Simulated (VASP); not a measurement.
# Ir in VASP: electric field gradients with PBE

Aim: the electric field gradients of Ir with PBE.

All numbers are computed with VASP 6.6.1; they aren't measurements. Logs are shortened: lines on timing, memory, paths and dates and some standing lists are left out, and cuts for length are marked.

### Step 1. The cell of the first run

The cell holds a slab with vacuum, 5 atoms: a = 2.709 Å, b = 2.709 Å, c = 15.662 Å, α = 90.00°, β = 90.00°, γ = 90.00°.

### Step 2. Electric field gradients, PBE

INCAR

```
SYSTEM = Ir
ALGO = Normal
EDIFF = 1E-8
ENCUT = 520
GGA = PE
ISIF = 2
ISMEAR = -1
LASPH = .TRUE.
LCHARG = .FALSE.
LEFG = .TRUE.
LREAL = .FALSE.
LWAVE = .FALSE.
NBANDS = 30
NELM = 80
PREC = Accurate
SIGMA = 0.05
```

KPOINTS

```
k-points
0
G
  16 16 1
  0 0 0
```

POSCAR

```
Ir
1.0
    2.7090675001      0.0000000000      0.0000000000
    0.0000000000      2.7090675001      0.0000000000
    0.0000000000      0.0000000000     15.6624000000
Ir
5
Direct
    0.0000000000      0.0000000000      0.7408078155
    0.5000000000      0.5000000000      0.6223056490
    0.0000000000      0.0000000000      0.5000000000
    0.5000000000      0.5000000000      0.3776943510
    0.0000000000      0.0000000000      0.2591921845
```

Potentials or basis: VASP PAW PBE potentials, release 64 (Ir).

Command:

```console
> cat potpaw_PBE.64/Ir/POTCAR > POTCAR
> mpirun -np 1 vasp_std > vasp.out
```

OUTCAR:

```text
SYSTEM = Ir
   EDIFF = 1E-8
   ENCUT = 520
   GGA = PE
   ISIF = 2
   ISMEAR = -1
   LASPH = .TRUE.
   LREAL = .FALSE.
   NELM = 80
   PREC = Accurate

 ion  position               nearest neighbor table
   1  0.000  0.000  0.741-   2 2.67   2 2.67   2 2.67   2 2.67
   2  0.500  0.500  0.622-   1 2.67   1 2.67   1 2.67   1 2.67   3 2.71   3 2.71   3 2.71   3 2.71

   3  0.000  0.000  0.500-   2 2.71   4 2.71   2 2.71   4 2.71   2 2.71   4 2.71   2 2.71   4 2.71

   4  0.500  0.500  0.378-   5 2.67   5 2.67   5 2.67   5 2.67   3 2.71   3 2.71   3 2.71   3 2.71

   5  0.000  0.000  0.259-   4 2.67   4 2.67   4 2.67   4 2.67

  LATTYP: Found a simple tetragonal cell.
 ALAT       =     2.7090675001
 C/A-ratio  =     5.7814727759

  Lattice vectors:

 A1 = (   2.7090675001,   0.0000000000,   0.0000000000)
 A2 = (   0.0000000000,   2.7090675001,   0.0000000000)
 A3 = (   0.0000000000,   0.0000000000,  15.6624000000)

Analysis of symmetry for initial positions (statically):
=====================================================================
 Subroutine PRICEL returns:
 Original cell was already a primitive cell.

 Routine SETGRP: Setting up the symmetry group for a
 simple tetragonal supercell.

 Subroutine GETGRP returns: Found 16 space group operations
 (whereof 16 operations were pure point group operations)
 out of a pool of 16 trial point group operations.

The static configuration has the point symmetry D_4h.

Analysis of symmetry for dynamics (positions and initial velocities):
=====================================================================
 Subroutine PRICEL returns:
 Original cell was already a primitive cell.

 Routine SETGRP: Setting up the symmetry group for a
 simple tetragonal supercell.

 Subroutine GETGRP returns: Found 16 space group operations
 (whereof 16 operations were pure point group operations)
 out of a pool of 16 trial point group operations.

The dynamic configuration has the point symmetry D_4h.

 Subroutine INISYM returns: Found 16 space group operations
 (whereof 16 operations are pure point group operations),
 and found     1 'primitive' translations

----------------------------------------------------------------------------------------

                                     Primitive cell

  volume of cell :     114.9471

  direct lattice vectors                    reciprocal lattice vectors
     2.709067500  0.000000000  0.000000000     0.369130706  0.000000000  0.000000000
     0.000000000  2.709067500  0.000000000     0.000000000  0.369130706  0.000000000
     0.000000000  0.000000000 15.662400000     0.000000000  0.000000000  0.063847175

  length of vectors
     2.709067500  2.709067500 15.662400000     0.369130706  0.369130706  0.063847175

  position of ions in fractional coordinates (direct lattice)
     0.000000000  0.000000000  0.740807815
     0.500000000  0.500000000  0.622305649
     0.000000000  0.000000000  0.500000000
     0.500000000  0.500000000  0.377694351
     0.000000000  0.000000000  0.259192185

  ion indices of the primitive-cell ions
   primitive index   ion index
                 1           1
                 2           2
                 3           3
                 4           4
                 5           5

----------------------------------------------------------------------------------------

 KPOINTS: k-points

Automatic generation of k-mesh.
 Grid dimensions read from file:
 generate k-points for:   16   16    1

 Generating k-lattice:

  Cartesian coordinates                     Fractional coordinates (reciprocal lattice)
[... 40 lines left out ...]
  0.500000  0.125000  0.000000      4.000000
 [... further k-points ...]
   k-points           NKPTS =     45   k-points in BZ     NKDIM =     45   number of bands    NBANDS=     30
   number of dos      NEDOS =    301   number of ions     NIONS =      5
   total plane-waves  NPLWV =  48000
   dimension x,y,z NGX =    20 NGY =   20 NGZ =  120
   dimension x,y,z NGXF=    40 NGYF=   40 NGZF=  240
   ions per type =               5
   NGX,Y,Z   is equivalent  to a cutoff of  12.27, 12.27, 12.74 a.u.
   NGXF,Y,Z  is equivalent  to a cutoff of  24.55, 24.55, 25.47 a.u.
 SYSTEM =  Ir
   PREC   = accura    normal or accurate (medium, high low for compatibility)
   ISTART =      0    job   : 0-new  1-cont  2-samecut
   ICHARG =      2    charge: 1-file 2-atom 10-const
   ISPIN  =      1    spin polarized calculation?
   LNONCOLLINEAR =      F non collinear calculations
   LSORBIT =      F    spin-orbit coupling
   LASPH  =      T    aspherical Exc in radial PAW
   ENCUT  =  520.0 eV  38.22 Ry    6.18 a.u.   5.04  5.04 29.12*2*pi/ulx,y,z
   NELM   =     80;   NELMIN=  2; NELMDL= -5     # of ELM steps
   EDIFF  = 0.1E-07   stopping-criterion for ELM
   LREAL  =      F    real-space projection
   EDIFFG = 0.1E-06   stopping-criterion for IOM
   NSW    =      0    number of steps for IOM
   IBRION =     -1    ionic relax: 0-MD 1-quasi-New 2-CG
   NFREE  =      0    steps in history (QN), initial steepest desc. (CG)
   ISIF   =      2    stress and relaxation
   ISYM   =      2    0-nonsym 1-usesym 2-fastsym
   POTIM  = 0.5000    time-step for ionic-motion
   TEBEG  =    0.0;   TEEND  =   0.0 temperature during run
   PSTRESS=    0.0 pullay stress
   NELECT =      45.0000    total number of electrons
   NUPDOWN=      -1.0000    fix difference up-down
   EMIN   =  10.00;   EMAX   =-10.00  energy-range for DOS
   EFERMI =   0.00;   METHOD = LEGACY
   ISMEAR =    -1;   SIGMA  =   0.05  broadening in eV -4-tet -1-fermi 0-gaus
   EFERMI_NEDOS =   21; number of points for ismear=-14 and -15
   IALGO  =     38    algorithm
   IMIX   =      4    mixing-type and parameters
     AMIX     =   0.40;   BMIX     =  1.00
     AMIX_MAG =   1.60;   BMIX_MAG =  1.00
  volume/ion in A,a.u.               =      22.99       155.14
  Fermi-wavevector in a.u.,A,eV,Ry     =   1.197603  2.263142 19.514209  1.434254
  Thomas-Fermi vector in A             =   2.333514
   LORBIT       =      0    0 simple, 1 ext, 2 COOP (PROOUT), +10 PAW based schemes
   GGA     = PE    functional components
   LHFCALC =     F    Hartree Fock is set to
   AEXX    =    0.0000 exact exchange contribution
   IVDW    =     0    specifies the selected vdW correction
   LEPSILON=     F    determine dielectric tensor
   LRPA    =     F    only Hartree local field effects (RPA)
 non-spin polarized calculation
  energy-cutoff  :      520.00
  volume of cell :      114.95
 maximum number of plane-waves:      3121
   NGX = 11   NGY = 11   NGZ = 59

 number of electron      44.9999994 magnetization

 Free energy of the ion-electron system (eV)
  ---------------------------------------------------
  ext. energy  EPLUGINS =         0.00000000
  ---------------------------------------------------
  free energy    TOTEN  =       -41.59073198 eV

  energy without entropy =      -41.54727176  energy(sigma->0) =      -41.56900187

 E-fermi :   4.2221     XC(G=0):  -9.7406

 val. band max:        4.2104133605   @ k =   0.2500   0.0000   0.0000
 cond. band min:       4.2324446470   @ k =   0.0625   0.0625   0.0000
 fundamental gap:      0.0220312865
 Fermi energy:         4.2220689470

 k-point     1 :       0.0000    0.0000    0.0000
  band No.  band energies     occupation
      1      -6.4808      2.00000
      2      -5.0765      2.00000
      3      -3.6926      2.00000
      4      -3.0465      2.00000
      5      -3.0047      2.00000
      6      -2.8099      2.00000
[... 781 lines left out ...]
     29       7.2648      0.00000
     30       7.3416      0.00000

 [... further k-points ...]
[... 5 lines left out ...]
  --------------------------------------------------------------------------------------
  -------------------------------------------------------------------------------------
  Total        0.9514711      0.9514711      3.0705308      0.0000000      0.0000000      0.0000000
  in kB       13.2619753     13.2619753     42.7982563      0.0000000      0.0000000      0.0000000
  external PRESSURE =      23.1074023 kB  Pullay stress =       0.0000000 kB

 VOLUME and BASIS-vectors are now :
 -----------------------------------------------------------------------------
  energy-cutoff  :      520.00
  volume of cell :      114.95
      direct lattice vectors                 reciprocal lattice vectors
     2.709067500  0.000000000  0.000000000     0.369130706  0.000000000  0.000000000
     0.000000000  2.709067500  0.000000000     0.000000000  0.369130706  0.000000000
     0.000000000  0.000000000 15.662400000     0.000000000  0.000000000  0.063847175

 POSITION                                       TOTAL-FORCE (eV/Angst)
 -----------------------------------------------------------------------------------
      0.00000      0.00000     11.60283         0.000000     -0.000000      0.050836
      1.35453      1.35453      9.74680        -0.000000      0.000000      0.716095
      0.00000      0.00000      7.83120        -0.000000     -0.000000     -0.000000
      1.35453      1.35453      5.91560        -0.000000      0.000000     -0.716095
      0.00000      0.00000      4.05957         0.000000     -0.000000     -0.050836
 -----------------------------------------------------------------------------------
    total drift:                               -0.000000     -0.000000     -0.000000

  FREE ENERGIE OF THE ION-ELECTRON SYSTEM (eV)
  ---------------------------------------------------
  free  energy   TOTEN  =       -41.5907319760 eV

  energy  without entropy=      -41.5472717587  energy(sigma->0) =      -41.56900187

 Electric field gradients (V/A^2)
---------------------------------------------------------------------
 ion       V_xx      V_yy      V_zz      V_xy      V_xz      V_yz
---------------------------------------------------------------------
   1     -92.839   -92.839   185.678     0.000    -0.000    -0.000
   2      13.844    13.844   -27.689     0.000    -0.000     0.000
   3       0.018     0.018    -0.036    -0.000    -0.000     0.000
   4      13.844    13.844   -27.689    -0.000    -0.000    -0.000
   5     -92.839   -92.839   185.678    -0.000    -0.000    -0.000
---------------------------------------------------------------------

 Electric field gradients after diagonalization (V/A^2)
 (convention: |V_zz| > |V_xx| > |V_yy|)
----------------------------------------------------------------------
 ion       V_xx      V_yy      V_zz     asymmetry (V_yy - V_xx)/ V_zz
----------------------------------------------------------------------
   1     -92.839   -92.839   185.678       0.000
   2      13.844    13.844   -27.689       0.000
   3       0.018     0.018    -0.036       0.000
   4      13.844    13.844   -27.689       0.000
   5     -92.839   -92.839   185.678       0.000
----------------------------------------------------------------------

           NMR quadrupolar parameters

 Cq : quadrupolar parameter    Cq=e*Q*V_zz/h
 eta: asymmetry parameters     (V_yy - V_xx)/ V_zz
 Q  : nuclear electric quadrupole moment in mb (millibarn)
----------------------------------------------------------------------
 ion       Cq(MHz)       eta       Q (mb)
----------------------------------------------------------------------
   1       0.449       0.000       1.000
   2      -0.067       0.000       1.000
   3      -0.000       0.000       1.000
   4      -0.067       0.000       1.000
   5       0.449       0.000       1.000
----------------------------------------------------------------------
```

It took 2.4 min on 1 thread of AMD EPYC 9R45 (Zen 5), shared host; peak memory 0.24 GiB.

What came out:

```yaml
Free_energy: -41.5907 eV
Largest_force: 0.716 eV/Å
```

Forces on the atoms (eV/Å):
```
Ir   0.000  0.000  0.051
Ir   0.000  0.000  0.716
Ir   0.000  0.000  0.000
Ir   0.000  0.000 -0.716
Ir   0.000  0.000 -0.051
```

Levels at points of the mesh, in eV from the Fermi level:
| k point | band 20 | band 21 | band 22 | band 23 | band 24 | band 25 |
| --- | --- | --- | --- | --- | --- | --- |
| (0.00, 0.00, 0.00) | -1.28 | -1.10 | -0.65 | 0.15 | 0.28 | 0.28 |
| (0.50, 0.00, 0.00) | -0.86 | -0.10 | 0.16 | 0.35 | 0.45 | 0.72 |
| (0.50, 0.50, 0.00) | 0.70 | 1.40 | 1.40 | 1.52 | 2.19 | 2.19 |

Electric field gradients, principal values (V/Å²):
| atom | least | middle | greatest (by size) |
| --- | --- | --- | --- |
| 1 Ir | -92.839 | -92.839 | 185.678 |
| 2 Ir | 13.844 | 13.844 | -27.689 |
| 3 Ir | 0.018 | 0.018 | -0.036 |
| 4 Ir | 13.844 | 13.844 | -27.689 |
| 5 Ir | -92.839 | -92.839 | 185.678 |

Caveat: without QUAD_EFG the Cq values of the log hold for a quadrupole moment of 1 mb, not for the nuclei; spin-orbit coupling is left out, which moves the levels of the heavy elements.
